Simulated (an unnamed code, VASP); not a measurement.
## Mo (100) in two plane-wave programs

One calculation is typed for both programs; each brings its own data sets. How far apart do they land? Of the first pair: The structure shown is the start of the unnamed-code relaxation below; VASP solves that cell, so the two are compared at the walk's first step.

Calculated with the unnamed code; plane waves, with VASP 6.6.1 beside it; LDA.

## 1. The starting structure

The cell holds 5 atoms: 5 Mo. Cell: a = 3.150 Å, b = 3.150 Å, c = 24.300 Å, α = 90.0°, β = 90.0°, γ = 90.0°. Vacuum lies along c.

## 2. The unnamed code: relaxation, LDA

The unnamed code runs on its default PAW (the set named soft_2) files.

The two programs are compared at the cell with which this relaxation starts, whose forces are those of its first step.

Contents of input.yaml:

```yaml
crystal:
  lattice:
    - [3.15, 0.0, 0.0]
    - [0.0, 3.15, 0.0]
    - [0.0, 0.0, 24.3]
  atoms:
    - { symbol: Mo, position: [0.0, 0.0, 0.3703703704] }
    - { symbol: Mo, position: [0.5, 0.5, 0.4351851852] }
    - { symbol: Mo, position: [0.0, 0.0, 0.5] }
    - { symbol: Mo, position: [0.5, 0.5, 0.5648148148] }
    - { symbol: Mo, position: [0.0, 0.0, 0.6296296296] }
kpoints:
  mp_grid: { grid: [10, 10, 1] }
hamiltonian:
  xc: lda
scf:
  occupations: { method: fermi_dirac, width: 0.1 }
  convergence: { dr2_threshold: 1.0e-08 }
efield:
  axis: 3
  dipole_correction: true
  ramp_position: 0.97
  ramp_width: 0.06
relax:
  f_tol: 0.02
  max_steps: 60
  constraints: [{ sites: [0, 1] }]
output:
  write_potential: true
  write_density: true
  volumetric_format: npy
```

Started as:

```sh
dft run input.yaml --threads 4 --pin off --max-ram 12288MiB --backend cpu --events-out ev --progress --plain --runs-dir out
```

Numbers of over 12 decimals in the logs are rounded to 6 here.

Log:

```text
Engine: dft, aarch64-unknown-linux-gnu
Pseudopotentials: kind: paw
Pseudopotential: Mo, paw, valence charge 14, recommended cutoff 420 eV (normal), Mo.paw
Functional definition: SPW92
  exchange = slater_x
  correlation = pw_c
Crystal: 5 atoms, lattice volume = 241.117 Å³
Basis set: ecut = 420 eV, 4761 PW (Γ)
Bands: 42, of which v1, the nominal top of the filled ones, is band 35 counted from 1 (34 counted from 0)
Symmetry: 8 space group operations
k-points: 21 of 100
Non-local potential: Mo, projectors of the file, l = 0: 3, l = 1: 2, l = 2: 2, l = 3: 1
PAW form: soft (Blöchl's): semilocal exchange-correlation on the pseudo side does not see the compensation charge
PAW frozen core: Mo, regenerated for the run's functional, and the local potential with it (the file was generated under x = pbe(κ = 0.804, μ = 0.219515), c = pbe(β = 0.066725))
PAW one-centre angular grid: Mo, 590 points (default); XC on 64 Gauss nodes
Initial density: superposition of atomic densities (neutral atoms: chi_scale 0, normalization atom), corrected by the library's trained network
Initial wavefunctions: pseudopotential atomic-orbital guess
Functional: x = slater, c = lda
SCF iter   1: F=—  HF=-24209.219296 eV  |F-HF|=—  |Δ(HF+E_count)|=         —  Δρ=8.62e-3  dr2=5.24e-1  ethr=1.77e-3  p=0.000 e·Å  D=1.23e-14 V/Å  ΔV_dip=-0.00 eV  dr2_dipole=2.15e-8  V_vac-E_F(+/−)=4.30/4.30 eV  ⟨swp⟩=8.4  Hψ=4216  notcnv=0
efield: sawtooth ramp at fractional position 0.9700 (set: `efield.ramp_position`, or a place that a band, a saddle search or an elastic batch's reference lends), width 0.0600; the density the first Hamiltonian is built on has a dipole p = 0.000 e·Å; the dipole correction subtracts the counter field D = 1.23e-14 V/Å, which shifts the + side's vacuum level by -0.00 eV against the − side's; the planar-averaged density in the ramp window peaks in size at 8.8e-6 e/Å³
preconditioner: auto → LDOS  [metal: Δε(μ)=0.013 eV  Ē_g=3.480 eV  σ=0.100 eV  W_gap=0.03  n_scr=44 (ndim 8)  ℏωp=13.1 eV  f_vac=0.585  D(μ)=7.59/eV (n_scr^D=62)  β→1.0]
SCF iter   2: F=—  HF=-24209.191912 eV  |F-HF|=—  |Δ(HF+E_count)|=   2.74e-2  Δρ=4.64e-3  dr2=1.00e-1  ethr=7.49e-4  p=-0.000 e·Å  D=-1.15e-6 V/Å  ΔV_dip=0.00 eV  dr2_dipole=4.73e-8  V_vac-E_F(+/−)=4.26/4.26 eV  ⟨swp⟩=2.2  Hψ=1255  notcnv=0
SCF iter   3: F=—  HF=-24209.182836 eV  |F-HF|=—  |Δ(HF+E_count)|=   9.08e-3  Δρ=1.67e-3  dr2=1.31e-2  ethr=1.43e-4  p=-0.000 e·Å  D=-1.23e-6 V/Å  ΔV_dip=0.00 eV  dr2_dipole=1.46e-9  V_vac-E_F(+/−)=4.27/4.27 eV  ⟨swp⟩=2.0  Hψ=1289  notcnv=0
SCF iter   4: F=—  HF=-24209.181731 eV  |F-HF|=—  |Δ(HF+E_count)|=   1.10e-3  Δρ=3.35e-4  dr2=6.79e-4  ethr=1.88e-5  p=-0.000 e·Å  D=-4.93e-7 V/Å  ΔV_dip=0.00 eV  dr2_dipole=1.00e-11  V_vac-E_F(+/−)=4.28/4.28 eV  ⟨swp⟩=2.3  Hψ=1172  notcnv=0
SCF iter   5: F=—  HF=-24209.181698 eV  |F-HF|=—  |Δ(HF+E_count)|=   3.33e-5  Δρ=1.16e-4  dr2=4.80e-5  ethr=9.69e-7  p=-0.000 e·Å  D=-2.13e-7 V/Å  ΔV_dip=0.00 eV  dr2_dipole=2.26e-11  V_vac-E_F(+/−)=4.28/4.28 eV  ⟨swp⟩=2.2  Hψ=1207  notcnv=0
SCF iter   6: F=—  HF=-24209.181714 eV  |F-HF|=—  |Δ(HF+E_count)|=   1.60e-5  Δρ=4.20e-5  dr2=7.78e-6  ethr=6.86e-8  p=0.000 e·Å  D=6.89e-9 V/Å  ΔV_dip=-0.00 eV  dr2_dipole=1.17e-12  V_vac-E_F(+/−)=4.28/4.28 eV  ⟨swp⟩=2.4  Hψ=1389  notcnv=0
SCF iter   7: F=—  HF=-24209.182030 eV  |F-HF|=—  |Δ(HF+E_count)|=   3.16e-4  Δρ=1.34e-5  dr2=1.18e-6  ethr=1.11e-8  p=0.000 e·Å  D=5.51e-8 V/Å  ΔV_dip=-0.00 eV  dr2_dipole=1.86e-11  V_vac-E_F(+/−)=4.29/4.29 eV  ⟨swp⟩=2.6  Hψ=1532  notcnv=0
SCF iter   8: F=—  HF=-24209.182031 eV  |F-HF|=—  |Δ(HF+E_count)|=   5.19e-7  Δρ=3.86e-6  dr2=8.05e-8  ethr=1.68e-9  p=0.000 e·Å  D=3.39e-8 V/Å  ΔV_dip=-0.00 eV  dr2_dipole=1.60e-12  V_vac-E_F(+/−)=4.29/4.29 eV  ⟨swp⟩=2.3  Hψ=1256  notcnv=0
SCF iter   9: F=—  HF=-24209.182031 eV  |F-HF|=—  |Δ(HF+E_count)|=   9.56e-8  Δρ=1.45e-6  dr2=1.21e-8  ethr=1.43e-11  p=-0.000 e·Å  D=-2.18e-9 V/Å  ΔV_dip=0.00 eV  dr2_dipole=2.17e-12  V_vac-E_F(+/−)=4.29/4.29 eV  ⟨swp⟩=10.5  Hψ=6637  notcnv=0
SCF iter  10: F=-24209.182031 eV  HF=-24209.182031 eV  |F-HF|=2.07e-9  |Δ(HF+E_count)|=   2.50e-9  Δρ=5.38e-7  dr2=3.24e-9  ethr=1.43e-11  p=0.000 e·Å  D=2.69e-9 V/Å  ΔV_dip=-0.00 eV  dr2_dipole=4.42e-14  V_vac-E_F(+/−)=4.29/4.29 eV  ⟨swp⟩=9.4  Hψ=5877  notcnv=0
SCF 1 converged in 10 iterations: F = -24209.182031 eV  dr2 = 3.24e-9
  greatest PAW one-centre occupation: 0.999 electrons in one spin orbital (limit 2), on the Mo atom at site 1 (counted from 0), in its partial waves of l = 0
relax step   1: F+E_penalty+E_count = -24209.18203068 eV  Δ(F+E_penalty+E_count) = +0.000e0 eV  max|allowed force component| = 1.992e0 eV/Å  Δτ_max = 0.0000 Å  (10 SCF iters, accepted)
[...]
relax step   4: F+E_penalty+E_count = -24209.49377838 eV  Δ(F+E_penalty+E_count) = -3.814e-2 eV  max|allowed force component| = 5.036e-2 eV/Å  Δτ_max = 0.0916 Å  (10 SCF iters, accepted)
[...]
relax step   5: F+E_penalty+E_count = -24209.49391393 eV  Δ(F+E_penalty+E_count) = -1.356e-4 eV  max|allowed force component| = 1.555e-2 eV/Å  Δτ_max = 0.0041 Å  (7 SCF iters, accepted)
NSCF: frozen V_eff on 21 k-points
the band table was solved once a step of the walk had ended and its energy, with any forces and stress, was formed, with the checks that follow a solve (4056 applications of the Hamiltonian). They found nothing against the state; the energy, forces and stress were not computed again (output.eigenvalues in the input reference)
WARN: The output density's exchange-correlation potential varies sharply where the density is thin. Do not read a vacuum level from v_tot or v_xc, or from such a field of the output density. On a cell that repeats whose density bears no net charge and no dipole along the vacuum's axis use v_es (v_loc + v_h of the components); under efield.dipole_correction with no amplitude use v_es + v_field, which holds any externa [...]
SCF converged after 7 iterations
Free energy (F): -24209.493914 eV
Harris-Foulkes:  -24209.493914 eV  (|F-HF|=2.58e-9)
Internal energy: -24209.280763 eV  (E = F + TS)
E sigma→0 (E₀):  -24209.387338 eV
Entropy (-TS):   -0.213151 eV (-42.630 meV/atom)
Fermi energy:    3.906984 eV
Dipole field:    D = 0.002931 V/Å  (p = 0.003905 e·Å, saw-weighted, corrected)
Work function:   Φ+ = 4.2410 eV   Φ− = 4.3122 eV
Levels:          The Fermi level and band energies are counted from a zero that moves with the ramp; work functions are not
--- Per-component energies (eV) ---
  E_band       = -1455.493265
  E_kinetic    = 2203.455555
  E_local      = -90346.074987  (includes V_loc(G=0)·N_el)
  E_nonlocal   = 744.214925
  E_hartree    = 43909.371683
  E_xc         = -907.003864
  E_vxc        = -1136.645288  (∫ρ·V_xc dr)
  E_paw        = -15448.453224  (= ΣΔE_a)
  E_vpaw       = -739.203002  (= ΣTr[D̂ρ^β])
  E_aug_tail   = 0.000149  (compensation charges beyond the density's cutoff)
  E_efield     = 0.000006  (sawtooth field / dipole correction)
  E_vefield    = 0.018277  (∫n·V_field dr)
  E_ewald      = 35632.844913
  E_core_change = 2.364081  (= ΣΔE_core)
  E_smearing   = -0.213151  (= −TS)
  E_closure    = -0.000000  (closes the sum)
  Σ components = -24209.493914   (vs F -24209.493914, Δ=0.00e0)
--- Forces (eV/Å), atoms counted from 1 ---
  atom   1  Mo    -0.00000000     0.00000000     1.54403257
  atom   2  Mo    -0.00000000     0.00000000    -1.53780762
  atom   3  Mo     0.00000000     0.00000000    -0.01555062
  atom   4  Mo     0.00000000     0.00000000     0.00752155
  atom   5  Mo     0.00000000     0.00000000     0.00189574
  max |Σ_I F_I| component: 9.16e-5 eV/Å
--- Band table (eV; the first three rows and the last of 21) ---
  k-point 0: bands = [... 31 lower, 3.0845, 3.0845, 3.4337, 3.7950, 3.7950, 3.8218, 3.8244, 3.8765, ... 3 higher]
  k-point 1: bands = [... 31 lower, 3.0015, 3.2274, 3.3757, 3.4329, 3.8368, 4.0633, 4.2007, 4.4977, ... 3 higher]
  k-point 2: bands = [... 31 lower, 2.6864, 3.0608, 3.1370, 3.3005, 4.2585, 4.4174, 4.5877, 4.6187, ... 3 higher]
  k-point 20: bands = [... 31 lower, 3.2048, 3.2048, 5.1635, 5.3883, 5.6814, 5.7051, 5.7051, 6.1190, ... 3 higher]
--- Relaxed structure (5 steps of the walk, 5 accepted, 0 SCFs on fresh bases) ---
  F+E_penalty+E_count = -24209.49391393 eV   max|allowed force component| = 1.555e-2 eV/Å
  atoms:
    - { symbol: Mo, position: [0.0, 0.0, 0.3703703704] }
    - { symbol: Mo, position: [0.5, 0.5, 0.4351851852] }
    - { symbol: Mo, position: [0, 0.0, 0.496329] }
    - { symbol: Mo, position: [0.5, 0.5, 0.562756] }
    - { symbol: Mo, position: [0, 0.0, 0.617039] }
```

The job ended after 28 s (4 threads of Arm Neoverse V1, shared host; peak memory 0.57 GiB).

## 3. VASP: single point, LDA, start cell, pair 1

The same cell, functional (in two slightly different forms), mesh and smearing now go to VASP, with its own data sets.

Lines of VASP's logs that name or quote its potential files are left out.

Contents of INCAR:

```
SYSTEM = Mo
PREC = Accurate
ENCUT = 400
EDIFF = 1E-06
NELM = 120
ISMEAR = -1
SIGMA = 0.1
LREAL = .FALSE.
ALGO = Normal
GGA = PW92
NBANDS = 43
LASPH = .TRUE.
LORBIT = 11
LWAVE = .FALSE.
LCHARG = .FALSE.
ISIF = 2
LDIPOL = .TRUE.
IDIPOL = 3
DIPOL = 0.5 0.5 0.5
LVHAR = .TRUE.
GGA_COMPAT = .FALSE.
NELMDL = -8
KPAR = 2
```

Contents of POSCAR:

```
Mo
1.0
    3.1500000000      0.0000000000      0.0000000000
    0.0000000000      3.1500000000      0.0000000000
    0.0000000000      0.0000000000     24.3000000000
Mo
5
Direct
    0.0000000000      0.0000000000      0.3703703704
    0.5000000000      0.5000000000      0.4351851852
    0.0000000000      0.0000000000      0.5000000000
    0.5000000000      0.5000000000      0.5648148148
    0.0000000000      0.0000000000      0.6296296296
```

Contents of KPOINTS:

```
Automatic mesh
0
Gamma
10 10 1
0 0 0
```

The projector-augmented-wave data sets are Mo_sv (LDA family, release 64).

Started as:

```sh
mpirun -np 2 vasp_std
```

Log:

```text
[banner, memory and clock lines left out]
running    2 mpi-ranks, on    1 nodes
 distrk:  each k-point on    1 cores,    2 groups
 distr:  one band on    1 cores,    1 groups

 POSCAR found type information on POSCAR Mo
 POSCAR found :  1 types and       5 ions
|                                                                             |
|               ----> ADVICE to this user running VASP <----                  |
|                                                                             |
|     You enforced a specific xc type in the INCAR file but a different       |
|     [... a line on the potential file left out ...]
|     I HOPE YOU KNOW WHAT YOU ARE DOING!                                     |
|                                                                             |

 LDA part: xc-table for (Slater(with rela. corr.)+PW92), standard interpolation
 POSCAR, INCAR and KPOINTS ok, starting setup
 FFT: planning ... GRIDC
 FFT: planning ... GRID_SOFT
 FFT: planning ... GRID
 WAVECAR not read
 entering main loop
       N       E                     dE             d eps       ncg     rms          rms(c)
DAV:   1     0.623924063397E+03    0.62392E+03   -0.40795E+04  2462   0.120E+03
DAV:   2    -0.392078038547E+02   -0.66313E+03   -0.64979E+03  2055   0.415E+02
DAV:   3    -0.604145771898E+02   -0.21207E+02   -0.20670E+02  2416   0.643E+01
DAV:   4    -0.609966710333E+02   -0.58209E+00   -0.57367E+00  2316   0.840E+00
DAV:   5    -0.610209668813E+02   -0.24296E-01   -0.24191E-01  2506   0.139E+00
DAV:   6    -0.610213938406E+02   -0.42696E-03   -0.42558E-03  2348   0.199E-01
DAV:   7    -0.610214144947E+02   -0.20654E-04   -0.20621E-04  2365   0.328E-02
DAV:   8    -0.610214151208E+02   -0.62609E-06   -0.62485E-06  1828   0.581E-03    0.290E+01
DAV:   9    -0.625488979343E+02   -0.15275E+01   -0.65984E+01  2318   0.331E+01    0.203E+01
DAV:  10    -0.676649534068E+02   -0.51161E+01   -0.16340E+02  2468   0.456E+01    0.232E+01
DAV:  11    -0.561653369802E+02    0.11500E+02   -0.94348E+01  2364   0.269E+01    0.632E+00
DAV:  12    -0.557268437955E+02    0.43849E+00   -0.37298E+00  2301   0.868E+00    0.348E+00
DAV:  13    -0.556928997193E+02    0.33944E-01   -0.17002E-01  2282   0.194E+00    0.324E+00
DAV:  14    -0.555997826783E+02    0.93117E-01   -0.77876E-01  2233   0.566E+00    0.107E+00
[...]
DAV:  21    -0.555795481581E+02   -0.26889E-03   -0.76074E-05  1945   0.313E-02    0.836E-03
DAV:  22    -0.555796164998E+02   -0.68342E-04   -0.27368E-05  2245   0.331E-02    0.124E-02
DAV:  23    -0.555796846965E+02   -0.68197E-04   -0.17273E-05  1870   0.229E-02    0.179E-03
DAV:  24    -0.555797002501E+02   -0.15554E-04   -0.21277E-06  1533   0.584E-03    0.333E-03
DAV:  25    -0.555797130022E+02   -0.12752E-04   -0.21353E-06  1247   0.638E-03    0.120E-03
DAV:  26    -0.555797143448E+02   -0.13426E-05   -0.19007E-07  1172   0.189E-03    0.365E-04
DAV:  27    -0.555797155073E+02   -0.11625E-05   -0.10161E-07  1108   0.941E-04    0.508E-04
DAV:  28    -0.555797162332E+02   -0.72592E-06   -0.51283E-08  1084   0.825E-04
   1 F= -.55579716E+02 E0= -.55460897E+02  d E =-.237639E+00
```

[end of part 1 of 2]

[Lines on the potential files, build, host, timing and source positions are cut from VASP's logs without a mark.]

[Logs are printed without paths, hosts, clocks, repeated set-up lines and the standing remarks that a program may print on its own settings, such as how far it seeks lower states.]

[Hosts, paths, dates, database ids (printed as entryN), source tags and the programs' standing remarks are cut or masked in the printed files.]

[VASP runs that did not converge can be left out without a line of their own.]
